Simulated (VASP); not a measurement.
Input:

```
AlFe
1.0
    2.86726     0.00000     0.00000
    0.00000     2.86726     0.00000
    0.00000     0.00000     2.86726
Al Fe
1 1
Direct
  0.50000   0.50000   0.50000
  0.00000   0.00000   0.00000
```

The numbers are results of PBE GGA, VASP's PBE PAW potentials (set 64) (plane waves; VASP), not measurements. Run with 480 eV cut-off, 12×12×12 Γ-centred mesh, first-order Methfessel-Paxton smearing of 0.10 eV, potentials Al Fe.

Each relaxation starts from this cell; other phases were not tried.

Task: The cell is relaxed at 1 GPa. What happens?

Result: The volume per atom goes from 11.79 to 11.73 Å³ (-0.5 %), and the cell becomes a = b = c = 2.863 Å, α = β = γ = 90.00°, space group Pm-3m.

Task: The cell is relaxed at 20 GPa. What happens?

Result: The volume per atom goes from 11.79 to 10.77 Å³ (-8.6 %), and the cell becomes a = 2.7827 Å, b = 2.7827 Å, c = 2.7827 Å, α = 90.00°, β = 90.00°, γ = 90.00°, space group Pm-3m.

Failed runs are left out, and for metals the shear rows, which the mesh's noise covers.

The compound is FeAl in the CsCl type structure. The run is not spin-polarised, so no magnetic state was tried. The electron count is odd and the run is not spin-polarised, which forces a metal.
